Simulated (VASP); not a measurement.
These are PBE GGA, VASP's PBE PAW potentials (set 64) (plane waves; VASP) values and carry that method's errors.

VASP input:

File POSCAR:
```
HgSe(110) slab
1
    6.2704467618    -0.0000000000    -0.0000000000
   -0.0000000000     4.4338751895     0.0000000000
    0.0000000000     0.0000000000    28.7714788083
Hg Se
6 6
Direct
  0.0000000000   0.0000000000   0.6926330000
  0.5000000000   0.5000000000   0.6155800000
  0.0000000000   0.0000000000   0.5385270000
  0.5000000000   0.5000000000   0.4614730000
  0.0000000000   0.0000000000   0.3844200000
  0.5000000000   0.5000000000   0.3073670000
  0.2500000000   0.0000000000   0.6155800000
  0.7500000000   0.5000000000   0.6926330000
  0.2500000000   0.0000000000   0.4614730000
  0.7500000000   0.5000000000   0.5385270000
  0.2500000000   0.0000000000   0.3073670000
  0.7500000000   0.5000000000   0.3844200000
```

KPOINTS:
```
K-points
0
gamma
 3 5 1
0 0 0
```

**INCAR**
```
EDIFF  =  1E-5   # SCF stop (eV)
LCHARG  =  .False.
ISIF  =  2   # forces and stress, cell fixed
LREAL  =  .False.   # projection in real space or not
NSW  =  50   # most ionic steps
ALGO  =  Normal
DIPOL  =  0.5 0.5 0.5
ENCUT  =  400
LWAVE  =  .True.
ISMEAR  =  0   # Gaussian
IBRION  =  2
PREC  =  Normal
NELM  =  100   # most electronic steps
GGA  =  PE
LASPH  =  .True.
SIGMA  =  0.05   # width (eV)
SYSTEM  =  HgSe(110) slab
IDIPOL  =  3
NELMIN  =  4
LMAXMIX  =  6
EDIFFG  =  -0.03
LDIPOL  =  .True.
```

POTCAR, in this order: Hg Se (PBE.64 set). Program: vasp_std.

The run wrote:

**OUTCAR**
```
 ion  position               nearest neighbor table
   1  0.000  0.000  0.693-   7 2.72   8 2.72   8 2.72
   2  0.500  0.500  0.616-   8 2.72  10 2.72   7 2.72   7 2.72
   3  0.000  0.000  0.539-   7 2.72  10 2.72  10 2.72   9 2.72
   4  0.500  0.500  0.461-  12 2.72   9 2.72   9 2.72  10 2.72
   5  0.000  0.000  0.384-   9 2.72  11 2.72  12 2.72  12 2.72
   6  0.500  0.500  0.307-  12 2.72  11 2.72  11 2.72
   7  0.250  0.000  0.616-   1 2.72   3 2.72   2 2.72   2 2.72
   8  0.750  0.500  0.693-   2 2.72   1 2.72   1 2.72
   9  0.250  0.000  0.461-   5 2.72   4 2.72   4 2.72   3 2.72
  10  0.750  0.500  0.539-   2 2.72   3 2.72   3 2.72   4 2.72
  11  0.250  0.000  0.307-   5 2.72   6 2.72   6 2.72
  12  0.750  0.500  0.384-   4 2.72   6 2.72   5 2.72   5 2.72
  LATTYP: Found a simple orthorhombic cell.
 ALAT       =     4.4338751895
 B/A-ratio  =     1.4142136379
 C/A-ratio  =     6.4890141419
 Subroutine PRICEL returns:
 Original cell was already a primitive cell.
 Subroutine GETGRP returns: Found  4 space group operations
The static configuration has the point symmetry C_1h.
 The point group associated with its full space group is C_2v.
The dynamic configuration has the point symmetry C_1h.
 Subroutine INISYM returns: Found  4 space group operations
 Subroutine IBZKPT returns following result:
 Found      6 irreducible k-points:

 Following reciprocal coordinates:
            Coordinates               Weight
  0.000000  0.000000  0.000000      1.000000
  0.333333  0.000000  0.000000      2.000000
  0.000000  0.200000  0.000000      2.000000
  0.333333  0.200000  0.000000      4.000000
  0.000000  0.400000  0.000000      2.000000
  0.333333  0.400000  0.000000      4.000000
   k-points           NKPTS =      6   k-points in BZ     NKDIM =      6   number of bands    NBANDS=     64
   number of dos      NEDOS =    301   number of ions     NIONS =     12
   total plane-waves  NPLWV = 110592
   dimension x,y,z NGX =    32 NGY =   24 NGZ =  144
   dimension x,y,z NGXF=    64 NGYF=   48 NGZF=  288
...
```

OSZICAR:
```
...
       N       E                     dE             d eps       ncg     rms          rms(c)
DAV:   1    -0.239788184478E+02    0.60342E-01   -0.10475E+02   768   0.364E+01    0.131E+00
DAV:   2    -0.240487001371E+02   -0.69882E-01   -0.75043E-01   848   0.341E+00    0.684E-01
DAV:   3    -0.240474700511E+02    0.12301E-02   -0.86578E-03   912   0.390E-01    0.477E-01
DAV:   4    -0.240467114300E+02    0.75862E-03   -0.36904E-03   840   0.196E-01    0.199E-01
DAV:   5    -0.240467989808E+02   -0.87551E-04   -0.80887E-04   888   0.917E-02    0.529E-02
DAV:   6    -0.240467961313E+02    0.28495E-05   -0.58239E-05   720   0.280E-02
  17 F= -.24046796E+02 E0= -.24046776E+02  d E =-.171111E-01
       N       E                     dE             d eps       ncg     rms          rms(c)
DAV:   1    -0.240460326892E+02    0.76629E-03   -0.12269E+01   768   0.122E+01    0.359E-01
DAV:   2    -0.240507388315E+02   -0.47061E-02   -0.49923E-02   856   0.906E-01    0.163E-01
DAV:   3    -0.240506367848E+02    0.10205E-03   -0.68669E-04   904   0.106E-01    0.108E-01
DAV:   4    -0.240506123369E+02    0.24448E-04   -0.30582E-04   864   0.599E-02    0.232E-02
DAV:   5    -0.240506160360E+02   -0.36991E-05   -0.28959E-05   688   0.189E-02
  18 F= -.24050616E+02 E0= -.24050600E+02  d E =-.381990E-02
       N       E                     dE             d eps       ncg     rms          rms(c)
DAV:   1    -0.240442616915E+02    0.63506E-02   -0.22017E+01   768   0.164E+01    0.485E-01
DAV:   2    -0.240528312096E+02   -0.85695E-02   -0.90813E-02   856   0.123E+00    0.220E-01
DAV:   3    -0.240526593116E+02    0.17190E-03   -0.12202E-03   896   0.143E-01    0.145E-01
DAV:   4    -0.240526186521E+02    0.40659E-04   -0.53277E-04   896   0.791E-02    0.328E-02
DAV:   5    -0.240526265746E+02   -0.79224E-05   -0.49610E-05   688   0.244E-02
  19 F= -.24052627E+02 E0= -.24052614E+02  d E =-.583044E-02
       N       E                     dE             d eps       ncg     rms          rms(c)
DAV:   1    -0.240511667055E+02    0.14519E-02   -0.84464E+00   768   0.102E+01    0.293E-01
DAV:   2    -0.240554838230E+02   -0.43171E-02   -0.45750E-02   856   0.821E-01    0.168E-01
DAV:   3    -0.240553878753E+02    0.95948E-04   -0.54478E-04   912   0.961E-02    0.118E-01
DAV:   4    -0.240553392904E+02    0.48585E-04   -0.25850E-04   856   0.557E-02    0.423E-02
DAV:   5    -0.240553453502E+02   -0.60598E-05   -0.46513E-05   728   0.231E-02
  20 F= -.24055345E+02 E0= -.24055335E+02  d E =-.271878E-02
       N       E                     dE             d eps       ncg     rms          rms(c)
DAV:   1    -0.240486416014E+02    0.66977E-02   -0.15881E+01   768   0.140E+01    0.403E-01
DAV:   2    -0.240567920129E+02   -0.81504E-02   -0.86450E-02   864   0.114E+00    0.233E-01
DAV:   3    -0.240566124240E+02    0.17959E-03   -0.10224E-03   912   0.133E-01    0.163E-01
DAV:   4    -0.240565199025E+02    0.92521E-04   -0.47593E-04   872   0.759E-02    0.596E-02
DAV:   5    -0.240565316495E+02   -0.11747E-04   -0.88451E-05   808   0.318E-02    0.166E-02
DAV:   6    -0.240565322061E+02   -0.55658E-06   -0.69904E-06   496   0.937E-03
  21 F= -.24056532E+02 E0= -.24056525E+02  d E =-.390563E-02
       N       E                     dE             d eps       ncg     rms          rms(c)
DAV:   1    -0.240552721131E+02    0.12595E-02   -0.63116E+00   768   0.881E+00    0.232E-01
DAV:   2    -0.240581587711E+02   -0.28867E-02   -0.31173E-02   880   0.695E-01    0.139E-01
DAV:   3    -0.240580958355E+02    0.62936E-04   -0.46673E-04   904   0.857E-02    0.100E-01
DAV:   4    -0.240580614672E+02    0.34368E-04   -0.14044E-04   864   0.420E-02    0.432E-02
DAV:   5    -0.240580666904E+02   -0.52232E-05   -0.46311E-05   768   0.247E-02
  22 F= -.24058067E+02 E0= -.24058059E+02  d E =-.153448E-02
       N       E                     dE             d eps       ncg     rms          rms(c)
DAV:   1    -0.240528554176E+02    0.52060E-02   -0.12938E+01   768   0.126E+01    0.335E-01
DAV:   2    -0.240588103729E+02   -0.59550E-02   -0.64314E-02   888   0.100E+00    0.199E-01
DAV:   3    -0.240586812458E+02    0.12913E-03   -0.95073E-04   904   0.123E-01    0.144E-01
DAV:   4    -0.240586099993E+02    0.71247E-04   -0.25860E-04   872   0.569E-02    0.649E-02
DAV:   5    -0.240586158970E+02   -0.58977E-05   -0.10064E-04   904   0.367E-02    0.176E-02
DAV:   6    -0.240586172295E+02   -0.13325E-05   -0.15117E-05   592   0.142E-02
  23 F= -.24058617E+02 E0= -.24058609E+02  d E =-.208502E-02
       N       E                     dE             d eps       ncg     rms          rms(c)
DAV:   1    -0.240584284946E+02    0.18740E-03   -0.55161E-01   768   0.260E+00    0.671E-02
DAV:   2    -0.240586780365E+02   -0.24954E-03   -0.26597E-03   880   0.202E-01    0.403E-02
DAV:   3    -0.240586727877E+02    0.52488E-05   -0.39995E-05   784   0.248E-02    0.298E-02
DAV:   4    -0.240586702075E+02    0.25802E-05   -0.12437E-05   488   0.133E-02
  24 F= -.24058670E+02 E0= -.24058662E+02  d E =-.213800E-02
       N       E                     dE             d eps       ncg     rms          rms(c)
DAV:   1    -0.240589676971E+02   -0.29491E-03   -0.16689E+00   768   0.450E+00    0.153E-01
DAV:   2    -0.240596976402E+02   -0.72994E-03   -0.77809E-03   872   0.344E-01    0.732E-02
DAV:   3    -0.240596807048E+02    0.16935E-04   -0.95339E-05   896   0.436E-02    0.461E-02
DAV:   4    -0.240596760695E+02    0.46353E-05   -0.42121E-05   752   0.230E-02
  25 F= -.24059676E+02 E0= -.24059668E+02  d E =-.100586E-02
       N       E                     dE             d eps       ncg     rms          rms(c)
DAV:   1    -0.240568827282E+02    0.27980E-02   -0.79813E+00   768   0.985E+00    0.336E-01
DAV:   2    -0.240603934808E+02   -0.35108E-02   -0.37500E-02   864   0.760E-01    0.160E-01
DAV:   3    -0.240603206387E+02    0.72842E-04   -0.45392E-04   904   0.958E-02    0.100E-01
DAV:   4    -0.240603014332E+02    0.19206E-04   -0.18928E-04   872   0.487E-02    0.294E-02
DAV:   5    -0.240603054845E+02   -0.40513E-05   -0.21410E-05   672   0.169E-02
  26 F= -.24060305E+02 E0= -.24060297E+02  d E =-.163528E-02
       N       E                     dE             d eps       ncg     rms          rms(c)
DAV:   1    -0.240603999256E+02   -0.98492E-04   -0.15702E+00   768   0.435E+00    0.118E-01
DAV:   2    -0.240610061803E+02   -0.60625E-03   -0.64141E-03   888   0.321E-01    0.593E-02
DAV:   3    -0.240609913786E+02    0.14802E-04   -0.77758E-05   912   0.348E-02    0.397E-02
DAV:   4    -0.240609862311E+02    0.51475E-05   -0.36333E-05   656   0.223E-02
  27 F= -.24060986E+02 E0= -.24060978E+02  d E =-.680747E-03
       N       E                     dE             d eps       ncg     rms          rms(c)
DAV:   1    -0.240566602150E+02    0.43312E-02   -0.14146E+01   768   0.131E+01    0.345E-01
DAV:   2    -0.240621640395E+02   -0.55038E-02   -0.58011E-02   888   0.980E-01    0.185E-01
DAV:   3    -0.240620328318E+02    0.13121E-03   -0.68353E-04   904   0.106E-01    0.123E-01
DAV:   4    -0.240619826537E+02    0.50178E-04   -0.33216E-04   888   0.664E-02    0.347E-02
DAV:   5    -0.240619885971E+02   -0.59434E-05   -0.38509E-05   728   0.241E-02
  28 F= -.24061989E+02 E0= -.24061983E+02  d E =-.168311E-02
       N       E                     dE             d eps       ncg     rms          rms(c)
DAV:   1    -0.240621520752E+02   -0.16942E-03   -0.35941E-01   768   0.214E+00    0.147E-01
DAV:   2    -0.240626619000E+02   -0.50982E-03   -0.56941E-03   856   0.229E-01    0.597E-02
DAV:   3    -0.240626535354E+02    0.83646E-05   -0.68308E-05   744   0.376E-02    0.369E-02
DAV:   4    -0.240626507472E+02    0.27882E-05   -0.27835E-05   664   0.198E-02
  29 F= -.24062651E+02 E0= -.24062646E+02  d E =-.662150E-03
```

**OUTCAR**
```
------------------------ aborting loop because EDIFF is reached ----------------------------------------
  FORCE on cell =-STRESS in cart. coord.  units (eV):
  Direction    XX          YY          ZZ          XY          YZ          ZX
  --------------------------------------------------------------------------------------
  Total       -0.4837581     -2.1296565     -0.0172638      0.0000000      0.0000000      0.0000000
  in kB       -0.9689352     -4.2655596     -0.0345782      0.0000000      0.0000000      0.0000000
  external PRESSURE =      -1.7563576 kB  Pullay stress =       0.0000000 kB
  volume of cell :      799.92
      direct lattice vectors                 reciprocal lattice vectors
     6.270446762  0.000000000  0.000000000     0.159478270  0.000000000  0.000000000
     0.000000000  4.433875190  0.000000000     0.000000000  0.225536344  0.000000000
     0.000000000  0.000000000 28.771478808     0.000000000  0.000000000  0.034756642
 POSITION                                       TOTAL-FORCE (eV/Angst)
 -----------------------------------------------------------------------------------
      5.97916      0.00000     19.31016         0.007608      0.000000      0.001349
      3.15866      2.21694     18.02712        -0.003034      0.000000      0.007411
      0.00636      0.00000     15.23071         0.004416      0.000000     -0.004657
      3.14158      2.21694     13.54077         0.004416      0.000000      0.004657
      0.02344      0.00000     10.74436        -0.003034      0.000000     -0.007411
      2.84393      2.21694      9.46132         0.007608      0.000000     -0.001349
      1.67720      0.00000     17.55333         0.003620      0.000000      0.011080
      4.77664      2.21694     20.12846         0.006820      0.000000     -0.004648
      1.64571      0.00000     13.13990        -0.019429      0.000000     -0.018605
      4.78094      2.21694     15.63158        -0.019429      0.000000      0.018605
      1.64141      0.00000      8.64302         0.006820      0.000000      0.004648
      4.81243      2.21694     11.21815         0.003620      0.000000     -0.011080
 -----------------------------------------------------------------------------------
    total drift:                               -0.003338      0.000000      0.000004
  FREE ENERGIE OF THE ION-ELECTRON SYSTEM (eV)
  ---------------------------------------------------
  free  energy   TOTEN  =       -24.0626507472 eV

  energy  without entropy=      -24.0626410079  energy(sigma->0) =      -24.06264588

 reached required accuracy - stopping structural energy minimisation
```
(Selected blocks of OUTCAR.)

CONTCAR:
```
HgSe(110) slab
   1.00000000000000
     6.2704467617999997    0.0000000000000000    0.0000000000000000
     0.0000000000000000    4.4338751895000001    0.0000000000000000
     0.0000000000000000    0.0000000000000000   28.7714788082999995
  Hg              Se
     6     6
Direct
     0.9535456641487216    0.0000000000000000    0.6711564201122633
     0.5037375900681723    0.5000000000000000    0.6265621064451736
     0.0010139488302352    0.0000000000000000    0.5293682473852700
     0.5010139488302351    0.5000000000000000    0.4706317526147301
     0.0037375900681722    0.0000000000000000    0.3734378935548261
     0.4535456641487215    0.5000000000000000    0.3288435798877368
     0.2674776448403097    0.0000000000000000    0.6100947138479501
     0.7617694927022934    0.5000000000000000    0.6995976670895729
     0.2624556594102681    0.0000000000000000    0.4566987731241553
     0.7624556594102684    0.5000000000000000    0.5433012268758451
     0.2617694927022933    0.0000000000000000    0.3004023329104271
     0.7674776448403094    0.5000000000000000    0.3899052861520499
```

The cell is a thin slab with vacuum, built from HgSe (zinc blende): (110) face.
